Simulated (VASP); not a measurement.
Level of theory: PBE GGA, VASP's PBE PAW potentials (set 64) (plane waves; VASP).

The input files of a VASP run:

KPOINTS:
```
Automatic mesh
0
gamma
  9 9 5
```

INCAR:
```
# general
SYSTEM =InN
PREC   =Accurate
ENCUT  =520
LREAL  =.False.
LASPH  =.True.

# electronic loop
EDIFF  =1E-6
NELM   =100
ALGO   =Normal
LMAXMIX=4

# smearing
ISMEAR =1
SIGMA  =0.1

# functional
GGA    =PE

# ions
IBRION =2
NSW    =60
ISIF   =3
EDIFFG =-0.02

# output
LWAVE  =.False.
LCHARG =.False.
```

### POSCAR
```
InN
1
    1.7930213370    -3.1056041281     0.0000000000
    1.7930213370     3.1056041281     0.0000000000
    0.0000000000     0.0000000000     5.7833968599
In N
2 2
Direct
  0.6666670000   0.3333330000   0.4998532939
  0.3333330000   0.6666670000   0.9998532939
  0.6666670000   0.3333330000   0.8791467061
  0.3333330000   0.6666670000   0.3791467061
```

POTCAR, in this order: In_d N (PBE.64 set). Program: vasp_std.

Unless said otherwise, spin-orbit coupling is left out, though it shifts the bands of the heavy elements here.

Q: Estimate the energy per atom (σ→0), band gap (on the k-mesh).

A: 
| Property | Value |
|---|---|
| energy per atom (σ→0) | -5.353 eV/atom |
| band gap (on the k-mesh) | none (metal, semimetal or under 0.01 eV) |

File OSZICAR:
```
...
DAV:   9    -0.214121797391E+02    0.88069E-02   -0.62524E-02  2618   0.353E+00    0.485E-01
DAV:  10    -0.214094565671E+02    0.27232E-02   -0.13721E-02  2588   0.165E+00    0.153E-01
DAV:  11    -0.214102797654E+02   -0.82320E-03   -0.51333E-03  2370   0.590E-01    0.199E-01
DAV:  12    -0.214100461552E+02    0.23361E-03   -0.75834E-04  2450   0.347E-01    0.473E-02
DAV:  13    -0.214100270415E+02    0.19114E-04   -0.18474E-04  2412   0.102E-01    0.199E-02
DAV:  14    -0.214100297504E+02   -0.27089E-05   -0.99308E-06  1896   0.378E-02    0.673E-03
DAV:  15    -0.214100287719E+02    0.97848E-06   -0.31164E-06  1792   0.249E-02
   1 F= -.21410029E+02 E0= -.21410134E+02  d E =-.214100E+02
```

The compound is InN in the wurtzite structure. It was relaxed first. The start is the result of an earlier pass.
